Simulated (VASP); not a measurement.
BeS (zinc blende): the cohesive energy from VASP (plane waves, PAW) at several levels of theory. Atoms are spin-polarised in a large box without symmetry, with the spin fixed by Hund's rule, and may not be in the lowest state of each functional; no zero-point energy is added.

```csv
level,cohesive energy (eV/atom),error against measurement
LDA,5.22,+19.7 %
PBE,4.45,+2.1 %
PBEsol,4.77,+9.3 %
r2SCAN,4.56,+4.7 %
HSE06,4.46,+2.3 %
```

Measured: 4.36 eV/atom at 0 K (as given by CRC Handbook of Chemistry and Physics, Standard Thermodynamic Properties of Chemical Substances; atomisation enthalpy at 298 K (4.330) less the gas atoms' H298-H0 (0.067), plus the solid's thermal (0.032) and zero-point (0.062) energy from a Debye model with theta = 636 K fitted to S(298) = 34 J/(mol K); atoms in their measured spin-orbit ground levels; the uncertainty is an estimate of this correction alone).

The cell of the LDA run:

Space group F-43m (No. 216); a = b = c = 4.798 Å, α = β = γ = 90.00°

```
atom  site  symmetry       x       y       z
----  ----  --------  ------  ------  ------
Be      4a      -43m  0.0000  0.0000  0.0000
S       4d      -43m  0.7500  0.7500  0.7500
```
(The calculation used a cell of 2 atoms; values per cell refer to that cell.)

Only levels that ran to the end are used. Left out are those held back, those with too coarse a band path, GW runs whose mesh misses a band edge, hybrids' fits of cells that aren't cubic and levels without matching references; a question may draw on a part of the rest.
